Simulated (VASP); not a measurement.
OSZICAR of a VASP run on TiO2 (space group Pbca):

File OSZICAR:
```
       N       E                     dE             d eps       ncg     rms          rms(c)
DAV:   1     0.179062603753E+04    0.17906E+04   -0.56261E+04 14787   0.107E+03
DAV:   2     0.686077447584E+01   -0.17838E+04   -0.16927E+04 16451   0.404E+02
DAV:   3    -0.262545311414E+03   -0.26941E+03   -0.26691E+03 17623   0.155E+02
DAV:   4    -0.283882519760E+03   -0.21337E+02   -0.21310E+02 21672   0.401E+01
DAV:   5    -0.284912355876E+03   -0.10298E+01   -0.10297E+01 19968   0.733E+00    0.583E+01
DAV:   6    -0.246552412964E+03    0.38360E+02   -0.13792E+02 20431   0.642E+01    0.266E+01
DAV:   7    -0.244134094068E+03    0.24183E+01   -0.16777E+01 17808   0.116E+01    0.121E+01
DAV:   8    -0.243616184796E+03    0.51791E+00   -0.26103E+00 20930   0.582E+00    0.336E+00
DAV:   9    -0.243677908666E+03   -0.61724E-01   -0.16197E+00 20992   0.570E+00    0.180E+00
DAV:  10    -0.243599860592E+03    0.78048E-01   -0.46008E-01 20816   0.268E+00    0.379E-01
DAV:  11    -0.243601511735E+03   -0.16511E-02   -0.37114E-02 21064   0.780E-01    0.264E-01
DAV:  12    -0.243599854683E+03    0.16571E-02   -0.43790E-03 21000   0.286E-01    0.116E-01
DAV:  13    -0.243599471214E+03    0.38347E-03   -0.25824E-03 21880   0.213E-01    0.518E-02
DAV:  14    -0.243599449989E+03    0.21225E-04   -0.50659E-04 20368   0.865E-02    0.452E-02
DAV:  15    -0.243599422543E+03    0.27446E-04   -0.32059E-04 21384   0.682E-02    0.205E-02
DAV:  16    -0.243599420609E+03    0.19334E-05   -0.16997E-05 19888   0.149E-02    0.921E-03
DAV:  17    -0.243599420257E+03    0.35244E-06   -0.25761E-06 11792   0.525E-03
   1 F= -.24359942E+03 E0= -.24359942E+03  d E =-.114307E-10
```

**Question.** Which electronic solver shows in the log?

**Answer.** It is blocked Davidson (ALGO = Normal, or the opening steps of other solvers). The INCAR had ALGO = Normal.

**Question.** Can the final energy be trusted as converged?

**Answer.** Only as far as the electronic loop goes, which met its threshold. The cutoff of 200 eV is far too low for these Ti_sv and O potentials, so the energy is not converged with the basis. The loop stopped with EDIFF = 1E-6, NELM = 100 (LDA (Ceperley-Alder, Perdew-Zunger), plane waves, VASP's LDA PAW potentials (set 64)).

The structure comes from a computed database's TiO2 entry (brookite). The cell was not relaxed at this level. The run is one of a series of settings (ENCUT = 200, GGA removed, SIGMA = 0.136, KPOINTS 8×8×8 Γ-centred mesh shifted by (0.5, 0.5, 0.5), POTCAR Ti_sv O (LDA.64 set) against the base run), some of them coarse on purpose.
